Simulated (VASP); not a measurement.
CsPbBr3 (cubic perovskite): the PBEsol gap over mesh and path against the volume, with the cell scaled uniformly; PBEsol's own equilibrium is at 40.517 Å³/atom. VASP (PAW), 400 eV cut-off, 4×4×4 Γ-centred mesh, Gaussian smearing of 0.050 eV, potentials Cs_sv Pb_d Br, without spin–orbit coupling, which would lower the gaps of this lead compound strongly.  Fit the value as a straight line in ln V.

| V (Å³/atom) | PBEsol gap over mesh and path (eV) |
|---|---|
| 35.655 | 0.799 |
| 36.87 | 0.982 |
| 38.086 | 1.147 |
| 39.301 | 1.294 |
| 40.517 | 1.427 |
| 41.732 | 1.545 |

Task: Fit the rows as the text says and predict the value at 42.948.

Result: The slope against ln V is 4.74 eV, the volume deformation potential of this gap. The line misses the rows by up to 0.019 and gives 1.700 at 42.948. The run gave 1.650, -0.050 from the line, so the form doesn't hold that far.

Left out are failed runs and those whose mesh is unfit for this quantity.

The compound is CsPbBr3 in the cubic perovskite structure, the ideal cubic form; the compound distorts at low or room temperature.
